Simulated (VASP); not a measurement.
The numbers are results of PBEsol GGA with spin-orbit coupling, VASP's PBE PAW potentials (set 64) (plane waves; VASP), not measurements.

The input files of a VASP run:

File POSCAR:
```
HgS
1
    2.0718395382    -3.5885310470    -0.0000000000
    2.0718395382     3.5885310470     0.0000000000
    0.0000000000     0.0000000000     9.4245445273
Hg S
3 3
Direct
  0.7101640738   1.0000000000   0.6666670000
  1.0000000000   0.7101640738   0.3333330000
  0.2898359262   0.2898359262   0.0000000000
  0.5019790076   0.0000000000   0.1666670000
  0.0000000000   0.5019790076   0.8333330000
  0.4980209924   0.4980209924   0.5000000000
```

File KPOINTS:
```
kpoints
0
gamma
 6 6 2
```

INCAR:
```
SYSTEM  =  HgS
PREC  =  Accurate; ENCUT  =  400; LREAL  =  .FALSE.
LASPH  =  .TRUE.
EDIFF  =  1E-6; NELM  =  100; ALGO  =  Normal
LMAXMIX  =  6
ISMEAR  =  0; SIGMA  =  0.05
GGA  =  PS; GGA_COMPAT  =  .FALSE.
MAGMOM  =  0 0 0 0 0 0 0 0 0 0 0 0 0 0 0 0 0 0
LSORBIT  =  .TRUE.
LWAVE  =  .FALSE.; LCHARG  =  .FALSE.
```

**KPOINTS_OPT**
```
k-points along high-symmetry lines
5
Line-mode
Reciprocal
  0.000000   0.000000   0.000000 ! GAMMA
  0.500000   0.000000   0.000000 ! M

  0.500000   0.000000   0.000000 ! M
  0.333333   0.333333   0.000000 ! K

  0.333333   0.333333   0.000000 ! K
  0.000000   0.000000   0.000000 ! GAMMA

  0.000000   0.000000   0.000000 ! GAMMA
  0.000000   0.000000   0.500000 ! A

  0.000000   0.000000   0.500000 ! A
  0.500000   0.000000   0.500000 ! L

  0.500000   0.000000   0.500000 ! L
  0.333333   0.333333   0.500000 ! H

  0.333333   0.333333   0.500000 ! H
  0.000000   0.000000   0.500000 ! A

  0.500000   0.000000   0.500000 ! L
  0.500000   0.000000   0.000000 ! M

  0.333333   0.333333   0.500000 ! H
  0.333333   0.333333   0.000000 ! K
```

POTCAR, in this order: Hg S (PBE.64 set). Program: vasp_ncl.

The run wrote:

File OSZICAR:
```
       N       E                     dE             d eps       ncg     rms          rms(c)
DAV:   1     0.356439187210E+03    0.35644E+03   -0.22427E+04  2560   0.127E+03
DAV:   2     0.733809538865E+01   -0.34910E+03   -0.33591E+03  2784   0.340E+02
DAV:   3    -0.176551149370E+02   -0.24993E+02   -0.24690E+02  3000   0.867E+01
DAV:   4    -0.181165173408E+02   -0.46140E+00   -0.45992E+00  2904   0.117E+01
DAV:   5    -0.181256617518E+02   -0.91444E-02   -0.91424E-02  2992   0.162E+00    0.201E+01
DAV:   6    -0.165798672487E+02    0.15458E+01   -0.39751E+00  3160   0.214E+01    0.149E+01
DAV:   7    -0.166269929118E+02   -0.47126E-01   -0.18820E+00  2896   0.668E+00    0.635E+00
DAV:   8    -0.165921853972E+02    0.34808E-01   -0.15167E-01  2848   0.341E+00    0.202E+00
DAV:   9    -0.165918616546E+02    0.32374E-03   -0.23613E-02  2920   0.684E-01    0.579E-01
DAV:  10    -0.165914407245E+02    0.42093E-03   -0.43958E-03  3040   0.660E-01    0.233E-01
DAV:  11    -0.165914245858E+02    0.16139E-04   -0.55899E-04  2880   0.174E-01    0.154E-01
DAV:  12    -0.165914255134E+02   -0.92760E-06   -0.27454E-04  3304   0.113E-01    0.457E-02
DAV:  13    -0.165914218435E+02    0.36699E-05   -0.36612E-05  2816   0.364E-02    0.325E-02
DAV:  14    -0.165914212085E+02    0.63503E-06   -0.27724E-06  2456   0.998E-03
   1 F= -.16591421E+02 E0= -.16591421E+02  d E =-.172795E-10  mag=    -0.0000     0.0000    -0.0000
       N       E                     dE             ncg
       N       E                     dE             ncg
       N       E                     dE             ncg
```

OUTCAR:
```
------------------------ aborting loop because EDIFF is reached ----------------------------------------
  FORCE on cell =-STRESS in cart. coord.  units (eV):
  Direction    XX          YY          ZZ          XY          YZ          ZX
  --------------------------------------------------------------------------------------
  Total       -0.3258691     -0.3258691     -0.4389111      0.0000000      0.0000000      0.0000000
  in kB       -3.7255516     -3.7255510     -5.0179228      0.0000000      0.0000000      0.0000000
  external PRESSURE =      -4.1563418 kB  Pullay stress =       0.0000000 kB
  volume of cell :      140.14
      direct lattice vectors                 reciprocal lattice vectors
     2.071839538 -3.588531047  0.000000000     0.241331431 -0.139332778  0.000000000
     2.071839538  3.588531047  0.000000000     0.241331431  0.139332778  0.000000000
     0.000000000  0.000000000  9.424544527     0.000000000  0.000000000  0.106105923
  FREE ENERGIE OF THE ION-ELECTRON SYSTEM (eV)
  ---------------------------------------------------
  free  energy   TOTEN  =       -16.5914212085 eV

  energy  without entropy=      -16.5914212085  energy(sigma->0) =      -16.59142121

 Ion:    1  E_soc:     -0.5565425

 Ion:    2  E_soc:     -0.5565425

 Ion:    3  E_soc:     -0.5565425

 Ion:    4  E_soc:     -0.0022474

 Ion:    5  E_soc:     -0.0022474

 Ion:    6  E_soc:     -0.0022474
```
(Selected blocks of OUTCAR.)

Without a dispersion term in the relaxation, distances and binding between the weakly bound layers, chains or molecules are unreliable, and so is what depends on them.

The compound is HgS in the cinnabar structure. It was relaxed first.
